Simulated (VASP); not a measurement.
Li$_{2}$S (antifluorite):

```
CELL_PARAMETERS angstrom
      0.00000     2.86000     2.86000
      2.86000     0.00000     2.86000
      2.86000     2.86000     0.00000
ATOMIC_POSITIONS crystal
  Li 0.25000 0.25000 0.25000
  Li 0.75000 0.75000 0.75000
  S  0.00000 0.00000 0.00000
```

The lowest empty band near X, direction across the valley's axis, from mBJ (TB09) with spin-orbit coupling in VASP (PAW); its two spin partners are averaged. The gap over the points computed is 4.88 eV, and the next band on that side lies 3.23 eV away at the edge.

Settings: 520 eV cut-off, 8×8×8 Γ-centred mesh, Gaussian smearing of 0.050 eV, potentials Li_sv S.

| distance from the edge in k (1/Å) | distance in energy (meV) |
|---|---|
| 0.018 | 3.1 |
| 0.025 | 6.0 |
| 0.035 | 11.7 |
| 0.050 | 23.9 |
| 0.070 | 46.6 |

### Question
Fit E(1 + αE) = ħ²k²/2m* (ħ²/2m0 = 3.810 eV Å²) and predict the row at 0.095 1/Å.

### Answer
The rows don't resolve α, so a parabola serves: the electron mass is m* = 0.400 m0, and so 85.9 meV. The run gave 85.6 meV, -0.3 meV from the fit.

Left out are points under 3 meV from the edge, since the levels carry 0.1 meV, and points farther than half the way to the next band.

The compound is Li2S in the antifluorite structure. The cell was not relaxed at this level.
